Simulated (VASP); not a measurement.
```xyz
4
Lattice="1.6577 -5.5697 0.0000 1.6577 5.5697 0.0000 0.0000 0.0000 4.5457" Properties=species:S:1:pos:R:3 pbc="T T T"
P      1.6577     4.5111     4.1535
P      1.6577     1.0586     1.8807
P      1.6577    -1.0586     2.6650
P      1.6577    -4.5111     0.3921
```

Computed with PBE GGA, VASP's PBE PAW potentials (set 64) (plane waves; VASP 6.6.1). Numerical set-up: 480 eV cut-off, 6×6×6 Γ-centred mesh, Gaussian smearing of 0.050 eV, potentials P.

Energy and stress use the plane-wave basis of the starting cell. Without a dispersion term in the relaxation, distances and binding between the weakly bound layers, chains or molecules are unreliable, and so is what depends on them.

**Question.** The ions, cell shape and volume at an external pressure of 20.0 GPa are relaxed. What does this cell relax into?

**Answer.** 
```xyz
4
Lattice="1.6424 -4.7164 0.0000 1.6424 4.7164 0.0000 0.0000 0.0000 3.5147" Properties=species:S:1:pos:R:3 pbc="T T T"
P      1.6424     3.6163     3.3724
P      1.6424     1.1001     1.6150
P      1.6424    -1.1001     1.8997
P      1.6424    -3.6163     0.1424
```
Space group Cmce (64), at a tolerance of 0.03 Å.

**Question.** How do energy and volume change from the first to the last step?

**Answer.** The energy (σ→0) changes by +273.3 meV/atom and the volume by -35.1 %, in 19 ionic steps.

The compound is P in the black structure. This run relaxes it under an external pressure of 20 GPa, where real phosphorus has left the black structure and is simple cubic, so the result is a compressed black phase and not the stable one. Symmetry was kept, so distortions that lower it aren't found. The k-mesh is coarse (spacing up to 0.34 per Å, 2π included), so the numbers may not be converged in it.
